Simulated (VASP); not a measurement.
Input:

```
CELL_PARAMETERS angstrom
      4.04867     0.00000     0.00000
      0.00000     5.72568     0.00000
      0.00000     0.00000    29.53474
ATOMIC_POSITIONS crystal
  Tl 0.00000 0.50000 0.30908
  Tl 0.00000 0.00000 0.40074
  Tl 0.00000 0.50000 0.50000
  Tl 0.00000 0.00000 0.59926
  Tl 0.00000 0.50000 0.69092
  Br 0.50000 0.00000 0.30743
  Br 0.50000 0.50000 0.40034
  Br 0.50000 0.00000 0.50000
  Br 0.50000 0.50000 0.59966
  Br 0.50000 0.00000 0.69257
```

All values below come from PBE GGA, VASP's PBE PAW potentials (set 64) (plane waves; VASP). Settings: PREC = Normal, 400 eV cut-off, 5×4×1 Γ-centred mesh, Gaussian smearing of 0.050 eV, potentials Tl_d Br.

Problem. What does the run give for the energy per atom (σ→0)?

Solution. 
```yaml
energy per atom (σ→0): -2.742 eV/atom
```

The cell is a thin slab with vacuum, built from TlBr (CsCl type): (110) face.
